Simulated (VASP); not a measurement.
Output of a VASP run:

### OSZICAR
```
       N       E                     dE             d eps       ncg     rms          rms(c)
DAV:   1     0.167664835323E+03    0.16766E+03   -0.11643E+04   512   0.139E+03
DAV:   2    -0.448467475983E+01   -0.17215E+03   -0.16769E+03   624   0.366E+02
DAV:   3    -0.146344219541E+02   -0.10150E+02   -0.10134E+02   952   0.738E+01
DAV:   4    -0.147604279274E+02   -0.12601E+00   -0.12599E+00   712   0.753E+00
DAV:   5    -0.147637993746E+02   -0.33714E-02   -0.33714E-02   832   0.815E-01    0.101E+01
DAV:   6    -0.110226890534E+02    0.37411E+01   -0.31396E+01   512   0.237E+01    0.874E+00
DAV:   7    -0.107636454257E+02    0.25904E+00   -0.25763E+00   576   0.886E+00    0.493E+00
DAV:   8    -0.106613197947E+02    0.10233E+00   -0.48454E-01   664   0.511E+00    0.532E-01
DAV:   9    -0.106579898501E+02    0.33299E-02   -0.43289E-02   672   0.144E+00    0.272E-01
DAV:  10    -0.106597587900E+02   -0.17689E-02   -0.31642E-03   664   0.373E-01    0.957E-02
DAV:  11    -0.106606781831E+02   -0.91939E-03   -0.11688E-03   576   0.195E-01    0.880E-02
DAV:  12    -0.106607185295E+02   -0.40346E-04   -0.80226E-05   768   0.745E-02    0.113E-02
DAV:  13    -0.106607276485E+02   -0.91189E-05   -0.39641E-05   616   0.370E-02    0.840E-03
DAV:  14    -0.106607274813E+02    0.16711E-06   -0.83777E-06   488   0.183E-02
   1 F= -.10660727E+02 E0= -.10660727E+02  d E =-.106607E+02
```

OUTCAR:
```
------------------------ aborting loop because EDIFF is reached ----------------------------------------
  FORCE on cell =-STRESS in cart. coord.  units (eV):
  Direction    XX          YY          ZZ          XY          YZ          ZX
  --------------------------------------------------------------------------------------
  Total       -0.0063276     -0.0063276     -0.0063276      0.0000000     -0.0000000      0.0000000
  in kB       -0.1584753     -0.1584753     -0.1584753      0.0000000     -0.0000000      0.0000000
  external PRESSURE =      -0.1584753 kB  Pullay stress =       0.0000000 kB
  volume of cell :       63.97
      direct lattice vectors                 reciprocal lattice vectors
     0.000000000  3.174332997  3.174332997    -0.157513405  0.157513405  0.157513405
     3.174332997  0.000000000  3.174332997     0.157513405 -0.157513405  0.157513405
     3.174332997  3.174332997  0.000000000     0.157513405  0.157513405 -0.157513405
 POSITION                                       TOTAL-FORCE (eV/Angst)
 -----------------------------------------------------------------------------------
      1.58717      1.58717      1.58717        -0.000000     -0.000000     -0.000000
      4.76150      4.76150      4.76150         0.000000      0.000000      0.000000
      0.00000      0.00000      0.00000        -0.000000     -0.000000     -0.000000
 -----------------------------------------------------------------------------------
    total drift:                                0.000000      0.000000      0.000000
  FREE ENERGIE OF THE ION-ELECTRON SYSTEM (eV)
  ---------------------------------------------------
  free  energy   TOTEN  =       -10.6607274813 eV

  energy  without entropy=      -10.6607274813  energy(sigma->0) =      -10.66072748

 reached required accuracy - stopping structural energy minimisation
```
(Selected blocks of OUTCAR.)

**POSCAR**
```
K2O
1
   -0.0000000000     3.1743329966     3.1743329966
    3.1743329966     0.0000000000     3.1743329966
    3.1743329966     3.1743329966    -0.0000000000
K O
2 1
Direct
  0.2500000000   0.2500000000   0.2500000000
  0.7500000000   0.7500000000   0.7500000000
  0.0000000000   0.0000000000   0.0000000000
```

### Question
Write an INCAR and KPOINTS that could have produced this output.

### Answer
This is not unique; one that fits is the input of the run itself, PBEsol GGA, plane waves, VASP's PBE PAW potentials (set 64).

**INCAR**
```
SYSTEM = K2O
PREC = Accurate
ENCUT = 520
EDIFF = 1E-6
NELM = 100
ALGO = Normal
LREAL = .FALSE.
LASPH = .TRUE.
ISMEAR = 0
SIGMA = 0.05
GGA = PS
LWAVE = .FALSE.
LCHARG = .FALSE.
IBRION = 2
ISIF = 3
NSW = 60
EDIFFG = -0.02
```

KPOINTS:
```
Automatic mesh
0
Gamma
6 6 6
0 0 0
```

POTCAR, in this order: K_sv O (PBE.64 set). Program: vasp_std.

The compound is K2O in the antifluorite structure. It was relaxed first. The start is the result of an earlier pass.
